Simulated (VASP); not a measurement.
Level of theory: PBE GGA, VASP's PBE PAW potentials (set 64) (plane waves; VASP 6.6.1).

VASP ran on this input.

File POSCAR:
```
Pt(210) slab
1.0
  4.8582241948   0.0000000000   0.0000000000
  3.2388164672   3.6211063951   0.0000000000
  0.0000000000   0.0000000000  29.3705689258
Pt
16
Cartesian
  2.0025542521   0.8955694199   8.2244983597
  4.4797177077   2.0033905123   8.8661966824
  6.9502865262   3.1082623934   9.7064996968
  1.1917596546   0.5329710800  10.7475155049
  3.6068010637   1.6130103507  11.5631029330
  6.0680496094   2.7137140795  12.4684573168
  0.4082937620   0.1825945076  13.3551070654
  2.8409671176   1.2705190238  14.2310050977
  5.2560735444   2.3505873713  15.1395638281
  7.6887469000   3.4385118875  16.0154618604
  2.0289910526   0.9073923156  16.9021116090
  4.4902395983   2.0080960444  17.8074659928
  6.9052810074   3.0881353151  18.6230534209
  1.1467541358   0.5128440017  19.6640692290
  3.6173229543   1.6177158828  20.5043722434
  6.0944864099   2.7255369752  21.1460705661
```

### KPOINTS
```
Automatic mesh
0
Gamma
8 8 1
0 0 0
```

### INCAR
```
SYSTEM = Pt(210) slab
PREC = Normal; ENCUT = 400; LREAL = .False.
LASPH = .True.
EDIFF = 1E-6; NELM = 100; NELMIN = 4
ALGO = Normal; LMAXMIX = 6
ISMEAR = 1; SIGMA = 0.1
GGA = PE
LWAVE = .False.; LCHARG = .False.; LORBIT = 11
LVHAR = .True.
DIPOL = 0.5 0.5 0.5
LDIPOL = .True.; IDIPOL = 3
```

POTCAR, in this order: Pt (PBE.64 set). Program: vasp_std. Read from the step before: WAVECAR.

Output

### OUTCAR
```
 ion  position               nearest neighbor table
   1  0.247  0.247  0.280-   3 2.66   3 2.66   4 2.67   2 2.70   2 2.70   2 2.79
   2  0.553  0.553  0.302-   1 2.70   1 2.70   3 2.76   3 2.76   1 2.79   3 2.83   4 2.86   4 2.86
                             5 2.86
   3  0.858  0.858  0.330-   1 2.66   1 2.66   2 2.76   2 2.76   4 2.77   5 2.82   5 2.82   2 2.83
                             4 2.92   4 2.92   6 2.93
   4  0.147  0.147  0.366-   1 2.67   7 2.75   3 2.77   5 2.77   6 2.78   6 2.78   5 2.79   5 2.79
                             2 2.86   2 2.86   3 2.92   3 2.92
   5  0.445  0.445  0.394-   4 2.77   6 2.79   6 2.79   4 2.79   4 2.79   8 2.80   3 2.82   3 2.82
                             7 2.83   7 2.83   6 2.84   2 2.86
   6  0.749  0.749  0.425-   4 2.78   4 2.78   5 2.79   5 2.79   7 2.80   7 2.80   8 2.80   8 2.80
                             7 2.81   9 2.82   5 2.84   3 2.93
   7  0.050  0.050  0.455-   4 2.75   8 2.80   8 2.80   6 2.80   6 2.80   8 2.81  10 2.81   9 2.81
                             9 2.81   6 2.81   5 2.83   5 2.83
   8  0.351  0.351  0.485-   5 2.80   9 2.80   7 2.80   7 2.80   6 2.80   6 2.80   7 2.81  10 2.81
                            10 2.81  11 2.82   9 2.82   9 2.82
   9  0.649  0.649  0.515-  12 2.80   8 2.80  10 2.80  10 2.80  11 2.80  11 2.80  10 2.81   7 2.81
                             7 2.81   6 2.82   8 2.82   8 2.82
  10  0.950  0.950  0.545-  13 2.75   9 2.80   9 2.80  11 2.80  11 2.80   9 2.81   7 2.81   8 2.81
                             8 2.81  11 2.81  12 2.83  12 2.83
  11  0.251  0.251  0.575-  13 2.78  13 2.78  12 2.79  12 2.79  10 2.80  10 2.80   9 2.80   9 2.80
                            10 2.81   8 2.82  12 2.84  14 2.93
  12  0.555  0.555  0.606-  13 2.77  11 2.79  11 2.79  13 2.79  13 2.79   9 2.80  14 2.82  14 2.82
                            10 2.83  10 2.83  11 2.84  15 2.86
  13  0.853  0.853  0.634-  16 2.67  10 2.75  14 2.77  12 2.77  11 2.78  11 2.78  12 2.79  12 2.79
...
```

### OSZICAR
```
       N       E                     dE             d eps       ncg     rms          rms(c)
DAV:   1    -0.934016810762E+02   -0.93402E+02   -0.63472E-04  5224   0.146E-01    0.239E-01
DAV:   2    -0.934468114468E+02   -0.45130E-01   -0.67754E-02  5784   0.157E+00    0.245E+00
DAV:   3    -0.934010154062E+02    0.45796E-01   -0.43712E-02  6224   0.137E+00    0.725E-02
DAV:   4    -0.934011839888E+02   -0.16858E-03   -0.80413E-04  4352   0.855E-02    0.223E-02
DAV:   5    -0.934011948321E+02   -0.10843E-04   -0.33837E-05  4976   0.266E-02    0.116E-02
DAV:   6    -0.934011955622E+02   -0.73015E-06   -0.25514E-06  2928   0.891E-03
   1 F= -.93401196E+02 E0= -.93402500E+02  d E =0.391214E-02
```

### OUTCAR
```
------------------------ aborting loop because EDIFF is reached ----------------------------------------
  FORCE on cell =-STRESS in cart. coord.  units (eV):
  Direction    XX          YY          ZZ          XY          YZ          ZX
  --------------------------------------------------------------------------------------
  Total       -7.5068582     -4.9250009     -0.5874439     -1.4433021     -0.1263459     -0.2825150
  in kB      -23.2775676    -15.2716409     -1.8215698     -4.4754493     -0.3917785     -0.8760338
  external PRESSURE =     -13.4569261 kB  Pullay stress =       0.0000000 kB
  volume of cell :      516.69
      direct lattice vectors                 reciprocal lattice vectors
     4.858224195  0.000000000  0.000000000     0.205836528 -0.184105813  0.000000000
     3.238816467  3.621106395  0.000000000     0.000000000  0.276158690  0.000000000
     0.000000000  0.000000000 29.370568926     0.000000000  0.000000000  0.034047689
 POSITION                                       TOTAL-FORCE (eV/Angst)
 -----------------------------------------------------------------------------------
      2.00255      0.89557      8.22450         0.013336      0.005964      0.016197
      4.47972      2.00339      8.86620        -0.003579     -0.001601      0.010549
      6.95029      3.10826      9.70650         0.000865      0.000387      0.013852
      1.19176      0.53297     10.74752         0.016057      0.007181     -0.003167
      3.60680      1.61301     11.56310         0.006515      0.002914     -0.005276
      6.06805      2.71371     12.46846        -0.003331     -0.001490     -0.005518
      0.40829      0.18259     13.35511         0.001072      0.000480     -0.009845
      2.84097      1.27052     14.23101        -0.014076     -0.006295      0.014725
      5.25607      2.35059     15.13956         0.014076      0.006295     -0.014725
      7.68875      3.43851     16.01546        -0.001072     -0.000480      0.009845
      2.02899      0.90739     16.90211         0.003331      0.001490      0.005518
      4.49024      2.00810     17.80747        -0.006515     -0.002914      0.005276
      6.90528      3.08814     18.62305        -0.016057     -0.007181      0.003167
      1.14675      0.51284     19.66407        -0.000865     -0.000387     -0.013852
      3.61732      1.61772     20.50437         0.003579      0.001601     -0.010549
      6.09449      2.72554     21.14607        -0.013336     -0.005964     -0.016197
 -----------------------------------------------------------------------------------
    total drift:                                0.000000      0.000000      0.000000
  FREE ENERGIE OF THE ION-ELECTRON SYSTEM (eV)
  ---------------------------------------------------
  free  energy   TOTEN  =       -93.4011955622 eV

  energy  without entropy=      -93.4051077070  energy(sigma->0) =      -93.40249961

 total charge

# of ion       s       p       d       tot
------------------------------------------
    1        0.640   0.359   8.085   9.085
    2        0.629   0.457   7.999   9.085
    3        0.631   0.534   8.003   9.168
    4        0.623   0.569   8.020   9.212
    5        0.618   0.555   8.023   9.195
    6        0.617   0.563   8.014   9.195
    7        0.624   0.572   8.019   9.214
    8        0.618   0.567   8.022   9.207
    9        0.618   0.567   8.022   9.207
   10        0.624   0.572   8.019   9.214
   11        0.617   0.563   8.014   9.195
   12        0.618   0.555   8.023   9.195
   13        0.623   0.569   8.020   9.212
   14        0.631   0.534   8.003   9.168
   15        0.629   0.457   7.999   9.085
   16        0.640   0.359   8.085   9.085
--------------------------------------------------
tot          9.999   8.351 128.371 146.722
```
(Selected blocks of OUTCAR.)

The run did not end as a converged relaxation.

The cell is a thin slab with vacuum, built from Pt (fcc): (210) face.
